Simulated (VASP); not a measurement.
```
Be2C
1.0
    0.00000     2.15776     2.15776
    2.15776     0.00000     2.15776
    2.15776     2.15776     0.00000
Be C
2 1
Direct
  0.25000   0.25000   0.25000
  0.75000   0.75000   0.75000
  0.00000   0.00000   0.00000
```

These are PBEsol GGA, VASP's PBE PAW potentials (set 64) (plane waves; VASP) values and carry that method's errors. Settings: 650 eV cut-off, 10×10×10 Γ-centred mesh, Gaussian smearing of 0.050 eV, potentials Be C.

Question: Give the elastic stiffness tensor with the ions relaxed (GPa, in the frame of the cell).

Answer: 
```
      xx    yy    zz   yz   xz   xy
--  ----  ----  ----  ---  ---  ---
xx   578  18.5  18.5  0.0  0.0  0.0
yy  18.5   578  18.5  0.0  0.0  0.0
zz  18.5  18.5   578  0.0  0.0  0.0
yz   0.0   0.0   0.0  211  0.0  0.0
xz   0.0   0.0   0.0  0.0  211  0.0
xy   0.0   0.0   0.0  0.0  0.0  211
```

Question: What does the run give for the Hill bulk modulus, Hill shear modulus, Young's modulus, Poisson's ratio?

Answer: 
| Quantity | Value |
|---|---|
| Hill bulk modulus | 205 GPa |
| Hill shear modulus | 2360 kbar |
| Young's modulus | 512 GPa |
| Poisson's ratio | 0.083 |

The compound is Be2C in the antifluorite structure. It was relaxed first.
